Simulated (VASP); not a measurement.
Level of theory: PBE GGA, VASP's PBE PAW potentials (set 64) (plane waves; VASP).

VASP ran on this input.

File KPOINTS:
```
Automatic mesh
0
G
1 1 1
0 0 0
```

INCAR:
```
ENCUT=400
LCHARG=.FALSE.
ISYM=0
NELMIN=4
GGA=PE
IBRION=2   # conjugate gradients
ALGO=Fast
NSW=120   # most ionic steps
LASPH=.TRUE.
EDIFF=1E-5
SIGMA=0.05   # width (eV)
LWAVE=.FALSE.
PREC=Normal
SYSTEM=Pb31Te31
LREAL=Auto   # projection in real space or not
LMAXMIX=4   # l cut-off of mixed one-centre charges
ISIF=2   # forces and stress, cell fixed
ISMEAR=0
NELM=100
EDIFFG=-0.03
NELECT=312.0
```

File POSCAR:
```
Pb31Te31
1
   13.1200611136     0.0000000000     0.0000000000
    0.0000000000    13.1200611136    -0.0000000000
   -0.0000000000    -0.0000000000    13.1200611136
Te Pb
31 31
Direct
  0.7524949491   0.2475061420   0.2395504082
  0.9997765297   0.4999967250   0.2413331088
  0.9999343810   0.2499763359   0.4862884290
  0.2475711420   0.2475649215   0.2395059600
  0.7525204670   0.7524816003   0.2395231315
  0.0000212151   0.0000017516   0.2366158212
  0.5000224939   0.2501138936   0.4837719026
  0.7498863763   0.4999582323   0.4837506768
  0.0000294306   0.7500639438   0.4863245927
  0.7493592063   0.2508999010   0.7404725815
  0.0000242658   0.5000066330   0.7354883094
  0.0000230697   0.2476802315   0.9901329598
  0.2475568366   0.7525171264   0.2395654287
  0.4999992134   0.0000382796   0.2413458579
  0.2501410954   0.4999518764   0.4838133851
  0.4999890129   0.7498632240   0.4836922488
  0.7500280764   0.0000215564   0.4863810243
  0.2507540122   0.2508528695   0.7404098301
  0.4999323863   0.5000021607   0.6918616610
  0.7494183684   0.7492871336   0.7403890634
  0.9999951168   0.0000061041   0.7349696494
  0.5000461713   0.2434220771   0.9987727346
  0.7565750730   0.5000203668   0.9988127232
  0.0000362097   0.7523251055   0.9901768067
  0.2499864735   0.0000257918   0.4864104871
  0.2508657935   0.7494519745   0.7403490734
  0.5000228350   0.0000358602   0.7355242298
  0.2433774555   0.5000162987   0.9987417443
  0.4999912288   0.7567209125   0.9987327134
  0.7523532815   0.9999909268   0.9900729878
  0.2476984842   0.0000047810   0.9900891113
  0.4999931767   0.9999908133   0.0103276995
  0.7474263185   0.2527941620   0.0157735066
  0.7507988456   0.9999905982   0.2625339372
  0.0000116219   0.9999002294   0.0107569019
  0.2529025833   0.2527272854   0.0158128867
  0.7471035378   0.7473671742   0.0157941542
  0.2489471172   0.0000670270   0.2625502489
  0.5000670044   0.2492636943   0.2554442180
  0.7503922515   0.4999852055   0.2554525058
  0.5000720506   0.0001741526   0.5098664208
  0.7443118811   0.2557006111   0.5162649299
  0.7472231480   0.0000038429   0.7669916857
  0.9999889510   0.4998581562   0.0102895851
  0.2524889938   0.7472523648   0.0158668243
  0.9999815123   0.2488939861   0.2624518244
  0.2487728008   0.4999990576   0.2552069009
  0.5000259191   0.7506865505   0.2552745945
  0.0001483363   0.0000522089   0.5111569172
  0.2560166996   0.2556324027   0.5162230496
  0.5000875992   0.5002900081   0.4479105437
  0.7439429553   0.7439954692   0.5162894100
  0.2531316997   0.0000644767   0.7668873087
  0.5000352381   0.2623705075   0.7749165395
  0.7373243783   0.4999788600   0.7748602728
  0.0000453561   0.7509686700   0.2625045837
  0.0000619719   0.5000910820   0.5099691145
  0.2556947696   0.7439644505   0.5161222759
  0.0000422921   0.2528468724   0.7669359536
  0.2625076911   0.5000486921   0.7749079759
  0.5000013599   0.7371872958   0.7748741015
  0.0000212887   0.7470493557   0.7669144875
```

POTCAR, in this order: Te Pb (PBE.64 set). Program: vasp_gam.

The cell is charged, with a uniform compensating background. The supercell is sampled at Γ alone, which is coarse: total energies, pressure and levels can be off, energies of defects by several tenths of an eV.

Q: What does the run give for the energy per atom (σ→0)?

A: 
```json
{
 "energy per atom (σ→0)": "-3.385 eV/atom"
}
```

OSZICAR:
```
...
RMM:  17    -0.209860649230E+03    0.50038E-06   -0.27377E-05   234   0.656E-03
   1 F= -.20986065E+03 E0= -.20986065E+03  d E =-.209861E+03
       N       E                     dE             d eps       ncg     rms          rms(c)
DAV:   1    -0.209861101615E+03   -0.45188E-03   -0.10818E-02   412   0.164E-01    0.229E-01
RMM:   2    -0.209861116136E+03   -0.14521E-04   -0.81650E-04   377   0.425E-02    0.123E-01
RMM:   3    -0.209861106969E+03    0.91669E-05   -0.24138E-04   419   0.197E-02    0.274E-02
RMM:   4    -0.209861101979E+03    0.49902E-05   -0.26784E-05   244   0.825E-03
   2 F= -.20986110E+03 E0= -.20986110E+03  d E =-.452749E-03
```

The cell is a supercell with a defect, built from PbTe (rock salt): vac_Te-vac_Pb, charge -2. The run is not spin-polarised, so no state with unpaired spins was tried.
